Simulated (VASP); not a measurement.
# DyN (F-43m) in VASP: single point with PBEsol

Aim: the single point of DyN with PBEsol.

All numbers are computed with VASP 6.6.1; they aren't measurements. Logs are shortened: lines on timing, memory, paths and dates and some standing lists are left out, and cuts for length are marked.

## 1. The cell of the first run

Symmetry: F-43m, No. 216, cubic system. Conventional cell: a = 5.171 Å, b = 5.171 Å, c = 5.171 Å, α = 90.00°, β = 90.00°, γ = 90.00°. Dy (site symmetry -43m) has 4 N at 2.24 Å within 3.0 Å. N (site symmetry -43m) has 4 Dy at 2.24 Å within 3.0 Å.

## 2. Single point, PBEsol, collinear spin, ferromagnetic start

The input, INCAR:

```
SYSTEM = DyN
PREC = Accurate
ENCUT = 1330
EDIFF = 1E-6
ISMEAR = 0
SIGMA = 0.05
LREAL = .False.
LASPH = .True.
NELM = 200
ALGO = Normal
ISIF = 2
LWAVE = .False.
LCHARG = .False.
ISPIN = 2
MAGMOM = 5.34 0
LORBIT = 11
LMAXMIX = 6
GGA = PS
NBANDS = 24
GGA_COMPAT = .False.
```

The input, KPOINTS:

```
Automatic mesh
0
Gamma
  10 10 10
  0 0 0
```

The input, POSCAR:

```
DyN
1.0
    0.0000000000      2.5852809168      2.5852809168
    2.5852809168      0.0000000000      2.5852809168
    2.5852809168      2.5852809168      0.0000000000
Dy N
1 1
Direct
    0.0000000000      0.0000000000      0.0000000000
    0.2500000000      0.2500000000      0.2500000000
```

Potentials or basis: VASP PAW PBE potentials, release 64 (Dy, N_h).

On the command line:

```console
$ cat potpaw_PBE.64/Dy/POTCAR potpaw_PBE.64/N_h/POTCAR > POTCAR
$ mpirun -np 1 vasp_std > vasp.out
```

OUTCAR:

```text
SYSTEM = DyN
   PREC = Accurate
   ENCUT = 1330
   EDIFF = 1E-6
   ISMEAR = 0
   LREAL = .False.
   LASPH = .True.
   NELM = 200
   ISIF = 2
   ISPIN = 2
   LORBIT = 11
   GGA = PS

 ion  position               nearest neighbor table
   1  0.000  0.000  0.000-   2 2.24   2 2.24   2 2.24   2 2.24
   2  0.250  0.250  0.250-   1 2.24   1 2.24   1 2.24   1 2.24

  LATTYP: Found a face centered cubic cell.
 ALAT       =     5.1705618336

  Lattice vectors:

 A1 = (   0.0000000000,   2.5852809168,   2.5852809168)
 A2 = (   2.5852809168,   0.0000000000,   2.5852809168)
 A3 = (   2.5852809168,   2.5852809168,   0.0000000000)

Analysis of symmetry for initial positions (statically):
=====================================================================
 Subroutine PRICEL returns:
 Original cell was already a primitive cell.

 Routine SETGRP: Setting up the symmetry group for a
 face centered cubic supercell.

 Subroutine GETGRP returns: Found 24 space group operations
 (whereof 24 operations were pure point group operations)
 out of a pool of 48 trial point group operations.

The static configuration has the point symmetry T_d .

Analysis of symmetry for dynamics (positions and initial velocities):
=====================================================================
 Subroutine PRICEL returns:
 Original cell was already a primitive cell.

 Routine SETGRP: Setting up the symmetry group for a
 face centered cubic supercell.

 Subroutine GETGRP returns: Found 24 space group operations
 (whereof 24 operations were pure point group operations)
 out of a pool of 48 trial point group operations.

The dynamic configuration has the point symmetry T_d .

Analysis of structural, dynamic, and magnetic symmetry:
=====================================================================
 Subroutine PRICEL returns:
 Original cell was already a primitive cell.

 Routine SETGRP: Setting up the symmetry group for a
 face centered cubic supercell.

 Subroutine GETGRP returns: Found 24 space group operations
 (whereof 24 operations were pure point group operations)
 out of a pool of 48 trial point group operations.

The overall configuration has the point symmetry T_d .

 Subroutine INISYM returns: Found 24 space group operations
 (whereof 24 operations are pure point group operations),
 and found     1 'primitive' translations

----------------------------------------------------------------------------------------

                                     Primitive cell

  volume of cell :      34.5584

  direct lattice vectors                    reciprocal lattice vectors
     0.000000000  2.585280917  2.585280917    -0.193402580  0.193402580  0.193402580
     2.585280917  0.000000000  2.585280917     0.193402580 -0.193402580  0.193402580
     2.585280917  2.585280917  0.000000000     0.193402580  0.193402580 -0.193402580

  length of vectors
     3.656139335  3.656139335  3.656139335     0.334983095  0.334983095  0.334983095

  position of ions in fractional coordinates (direct lattice)
     0.000000000  0.000000000  0.000000000
     0.250000000  0.250000000  0.250000000

  ion indices of the primitive-cell ions
   primitive index   ion index
                 1           1
                 2           2

----------------------------------------------------------------------------------------

 KPOINTS: Automatic mesh

Automatic generation of k-mesh.
 Grid dimensions read from file:
 generate k-points for:   10   10   10

 Generating k-lattice:

  Cartesian coordinates                     Fractional coordinates (reciprocal lattice)
    -0.019340258  0.019340258  0.019340258     0.100000000  0.000000000  0.000000000
     0.019340258 -0.019340258  0.019340258     0.000000000  0.100000000  0.000000000
     0.019340258  0.019340258 -0.019340258     0.000000000  0.000000000  0.100000000

  Length of vectors
     0.033498310  0.033498310  0.033498310

  Shift w.r.t. Gamma in fractional coordinates (k-lattice)
     0.000000000  0.000000000  0.000000000

 Subroutine IBZKPT returns following result:
 ===========================================

 Found     47 irreducible k-points:

 Following reciprocal coordinates:
            Coordinates               Weight
  0.000000  0.000000  0.000000      1.000000
  0.100000  0.000000  0.000000      8.000000
  0.200000  0.000000  0.000000      8.000000
  0.300000  0.000000  0.000000      8.000000
  0.400000  0.000000  0.000000      8.000000
  0.500000  0.000000  0.000000      4.000000
[... 16 lines left out ...]
  0.300000  0.300000  0.000000      6.000000
  0.400000  0.300000  0.000000     24.000000
 [... further k-points ...]
   k-points           NKPTS =     47   k-points in BZ     NKDIM =     47   number of bands    NBANDS=     24
   number of dos      NEDOS =    301   number of ions     NIONS =      2
   total plane-waves  NPLWV = 110592
   dimension x,y,z NGX =    48 NGY =   48 NGZ =   48
   dimension x,y,z NGXF=    96 NGYF=   96 NGZF=   96
   ions per type =               1   1
   NGX,Y,Z   is equivalent  to a cutoff of  21.83, 21.83, 21.83 a.u.
   NGXF,Y,Z  is equivalent  to a cutoff of  43.65, 43.65, 43.65 a.u.
 SYSTEM =  DyN
   PREC   = accura    normal or accurate (medium, high low for compatibility)
   ISTART =      0    job   : 0-new  1-cont  2-samecut
   ICHARG =      2    charge: 1-file 2-atom 10-const
   ISPIN  =      2    spin polarized calculation?
   LNONCOLLINEAR =      F non collinear calculations
   LSORBIT =      F    spin-orbit coupling
   LASPH  =      T    aspherical Exc in radial PAW
   ENCUT  = 1330.0 eV  97.75 Ry    9.89 a.u.  10.87 10.87 10.87*2*pi/ulx,y,z
   NELM   =    200;   NELMIN=  2; NELMDL= -5     # of ELM steps
   EDIFF  = 0.1E-05   stopping-criterion for ELM
   LREAL  =      F    real-space projection
[... 7 lines left out ...]
   TEBEG  =    0.0;   TEEND  =   0.0 temperature during run
   PSTRESS=    0.0 pullay stress
   NELECT =      25.0000    total number of electrons
   NUPDOWN=      -1.0000    fix difference up-down
   EMIN   =  10.00;   EMAX   =-10.00  energy-range for DOS
   EFERMI =   0.00;   METHOD = LEGACY
   ISMEAR =     0;   SIGMA  =   0.05  broadening in eV -4-tet -1-fermi 0-gaus
   EFERMI_NEDOS =   21; number of points for ismear=-14 and -15
   IALGO  =     38    algorithm
   IMIX   =      4    mixing-type and parameters
     AMIX     =   0.40;   BMIX     =  1.00
     AMIX_MAG =   1.60;   BMIX_MAG =  1.00
  volume/ion in A,a.u.               =      17.28       116.61
  Fermi-wavevector in a.u.,A,eV,Ry     =   1.469616  2.777171 29.385456  2.159770
  Thomas-Fermi vector in A             =   2.584972
   LORBIT       =     11    0 simple, 1 ext, 2 COOP (PROOUT), +10 PAW based schemes
   GGA     = PS    functional components
   LHFCALC =     F    Hartree Fock is set to
   AEXX    =    0.0000 exact exchange contribution
   IVDW    =     0    specifies the selected vdW correction
   LEPSILON=     F    determine dielectric tensor
   LRPA    =     F    only Hartree local field effects (RPA)
 spin polarized calculation
 Gauss-broadening in eV      SIGMA  =   0.05
  energy-cutoff  :     1330.00
  volume of cell :       34.56
 maximum number of plane-waves:      3839
 NGX is ok and might be reduce to    48
   NGX = 21   NGY = 21   NGZ = 21

 number of electron      25.0000001 magnetization       5.0014633

 Free energy of the ion-electron system (eV)
  ---------------------------------------------------
  ext. energy  EPLUGINS =         0.00000000
  ---------------------------------------------------
  free energy    TOTEN  =       -19.51118213 eV

  energy without entropy =      -19.50037756  energy(sigma->0) =      -19.50577984

 E-fermi :   2.9967     XC(G=0): -11.0046

 val. band max:        2.9851187169   @ k =   0.2000   0.0000   0.0000
 cond. band min:       2.9991467370   @ k =   0.2000   0.1000   0.0000
 fundamental gap:      0.0140280200
 Fermi energy:         2.9966713278

 spin component 1

 k-point     1 :       0.0000    0.0000    0.0000
  band No.  band energies     occupation
      1     -43.5692      1.00000
      2     -19.0308      1.00000
      3     -19.0308      1.00000
      4     -19.0308      1.00000
      5     -10.3058      1.00000
      6      -0.9501      1.00000
[... 16 lines left out ...]
     23      17.6763      0.00000
     24      17.6763      0.00000

 k-point     2 :       0.1000    0.0000    0.0000
  band No.  band energies     occupation
      1     -43.5649      1.00000
      2     -19.1170      1.00000
      3     -19.0402      1.00000
      4     -19.0402      1.00000
      5     -10.1901      1.00000
      6      -0.9623      1.00000
[... 16 lines left out ...]
     23      17.7632      0.00000
     24      17.7632      0.00000

 k-point     3 :       0.2000    0.0000    0.0000
  band No.  band energies     occupation
      1     -43.5536      1.00000
      2     -19.3325      1.00000
      3     -19.0647      1.00000
      4     -19.0647      1.00000
      5      -9.9105      1.00000
      6      -0.9854      1.00000
[... 16 lines left out ...]
     23      18.1468      0.00000
     24      18.1468      0.00000
[... 514 lines left out ...]
 k-point    23 :       0.3000    0.3000    0.0000
  band No.  band energies     occupation
      1     -43.5299      1.00000
      2     -19.5970      1.00000
      3     -19.1954      1.00000
      4     -19.1954      1.00000
      5      -9.3721      1.00000
      6      -1.2429      1.00000
[... 16 lines left out ...]
     23      16.5203      0.00000
     24      16.5203      0.00000

 k-point    24 :       0.4000    0.3000    0.0000
  band No.  band energies     occupation
      1     -43.5209      1.00000
      2     -19.7045      1.00000
      3     -19.2484      1.00000
      4     -19.2236      1.00000
      5      -9.1993      1.00000
      6      -1.2148      1.00000
[... 16 lines left out ...]
     23      17.0483      0.00000
     24      18.2593      0.00000

 [... further k-points ...]

 spin component 2

 k-point     1 :       0.0000    0.0000    0.0000
  band No.  band energies     occupation
      1     -41.4337      1.00000
      2     -17.5003      1.00000
      3     -17.5003      1.00000
      4     -17.5003      1.00000
      5     -10.1258      1.00000
      6       0.1389      1.00000
[... 16 lines left out ...]
     23      18.0214      0.00000
     24      18.0214      0.00000

 k-point     2 :       0.1000    0.0000    0.0000
  band No.  band energies     occupation
      1     -41.4285      1.00000
      2     -17.6105      1.00000
      3     -17.5115      1.00000
      4     -17.5115      1.00000
      5      -9.9911      1.00000
      6      -0.0126      1.00000
[... 16 lines left out ...]
     23      18.0989      0.00000
     24      18.0989      0.00000

 k-point     3 :       0.2000    0.0000    0.0000
  band No.  band energies     occupation
      1     -41.4147      1.00000
      2     -17.8810      1.00000
      3     -17.5406      1.00000
      4     -17.5406      1.00000
      5      -9.6721      1.00000
      6      -0.1718      1.00000
[... 16 lines left out ...]
     23      18.4719      0.00000
     24      18.4719      0.00000
[... 514 lines left out ...]
 k-point    23 :       0.3000    0.3000    0.0000
  band No.  band energies     occupation
      1     -41.3856      1.00000
      2     -18.2114      1.00000
      3     -17.6969      1.00000
      4     -17.6969      1.00000
      5      -9.0696      1.00000
      6      -0.8581      1.00000
[... 16 lines left out ...]
     23      16.7848      0.00000
     24      16.7848      0.00000

 k-point    24 :       0.4000    0.3000    0.0000
  band No.  band energies     occupation
      1     -41.3746      1.00000
      2     -18.3414      1.00000
      3     -17.7609      1.00000
      4     -17.7303      1.00000
      5      -8.8814      1.00000
      6      -0.7952      1.00000
[... 16 lines left out ...]
     23      17.3425      0.00000
     24      18.6687      0.00000

 [... further k-points ...]

------------------------ aborting loop because EDIFF is reached ----------------------------------------

  FORCE on cell =-STRESS in cart. coord.  units (eV):
  Direction    XX          YY          ZZ          XY          YZ          ZX
  --------------------------------------------------------------------------------------
  -------------------------------------------------------------------------------------
  Total        0.0241879      0.0241879      0.0241879      0.0000000     -0.0000000      0.0000000
  in kB        1.1213867      1.1213867      1.1213867      0.0000000     -0.0000000      0.0000000
  external PRESSURE =       1.1213867 kB  Pullay stress =       0.0000000 kB

 VOLUME and BASIS-vectors are now :
 -----------------------------------------------------------------------------
  energy-cutoff  :     1330.00
  volume of cell :       34.56
      direct lattice vectors                 reciprocal lattice vectors
     0.000000000  2.585280917  2.585280917    -0.193402580  0.193402580  0.193402580
     2.585280917  0.000000000  2.585280917     0.193402580 -0.193402580  0.193402580
     2.585280917  2.585280917  0.000000000     0.193402580  0.193402580 -0.193402580

 POSITION                                       TOTAL-FORCE (eV/Angst)
 -----------------------------------------------------------------------------------
      0.00000      0.00000      0.00000        -0.000000     -0.000000     -0.000000
      1.29264      1.29264      1.29264         0.000000      0.000000      0.000000
 -----------------------------------------------------------------------------------
    total drift:                               -0.000000     -0.000000      0.000000

  FREE ENERGIE OF THE ION-ELECTRON SYSTEM (eV)
  ---------------------------------------------------
  free  energy   TOTEN  =       -19.5111821282 eV

  energy  without entropy=      -19.5003775577  energy(sigma->0) =      -19.50577984

 total charge

# of ion       s       p       d       f       tot
--------------------------------------------------
    1        2.131   5.885   0.752   9.081  17.850
    2        0.734   1.455   0.000   0.000   2.189
--------------------------------------------------
tot          2.865   7.340   0.752   9.081  20.038

 magnetization (x)

# of ion       s       p       d       f       tot
--------------------------------------------------
    1        0.007  -0.044   0.043   4.857   4.863
    2       -0.001   0.037   0.000   0.000   0.036
--------------------------------------------------
tot          0.006  -0.007   0.043   4.857   4.899
```

Run time: 16 min. Hardware: 1 thread of Intel Xeon Platinum 8375C at 2.90GHz (Ice Lake), shared host; peak memory 0.61 GiB.

Results:

```
Free energy                                           : -19.5112 eV
Pressure                                              : 0.1 GPa
Band gap on the k mesh                                : zero (filled and empty bands overlap)
Net moment                                            : 5.00 μB per cell
Site moments                                          : Dy +4.86; N +0.04 μB
Valence electrons inside the program's atomic spheres : Dy 17.85; N 2.19
```

Caveat: the magnetic or orbital state may not be the lowest; the PAW data sets were made with another functional, which shifts forces and pressure a little; spin-orbit coupling is left out, which moves the levels of the heavy elements; semilocal functionals describe open f shells poorly, which spoils levels, moments and volumes. With open d or f shells a metallic result of PBEsol can be an artefact of self-interaction; +U or a hybrid may open a gap.
